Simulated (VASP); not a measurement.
A convergence study with VASP on HgTe (space group no. 216 when undisturbed): a few settings are varied, all else stays as given below, so the limit is that of these other settings. One atom is moved off its site, so that forces are finite.

```yaml
crystal:
  lattice:
    - [0.00000, 3.21385, 3.21385]
    - [3.21385, 0.00000, 3.21385]
    - [3.21385, 3.21385, 0.00000]
  atoms:
    - { symbol: Hg, position: [0.00449, 0.00449, 0.00449] }
    - { symbol: Te, position: [0.25000, 0.25000, 0.25000] }
```

Level of theory: PBEsol GGA, VASP's PBE PAW potentials (set 64) (plane waves; VASP). The last row used: 300 eV cut-off, 7×7×7 Γ-centred mesh, Fermi-Dirac smearing of 0.010 eV, potentials Hg Te.

| setting | pressure (GPa) | irreducible k-points |
|---|---|---|
| NBANDS = 9 | 1.72 | 44 |
| NBANDS = 10 | 1.72 | 44 |
| NBANDS = 11 | 1.72 | 44 |
| NBANDS = 12 | 1.72 | 44 |
| NBANDS = 13 | 1.72 | 44 |
| NBANDS = 15 | 1.72 | 44 |
| NBANDS = 19 | 1.72 | 44 |
| NBANDS = 25 | 1.72 | 44 |
| NBANDS = 41 | 1.73 | 44 |

The pressure hardly depends on the number of bands here: it stays at 1.72 to 1.73 GPa from 9 to 41 bands.

 

VASP warned of too few bands at NBANDS = 9; NBANDS = 10.

Left out are rungs that failed or repeat a setting and relaxations that didn't move; long series are thinned to 24 rows.

The structure is a typed HgTe crystal (space group no. 216). The cell was not relaxed at this level, it is distorted from the ideal structure.
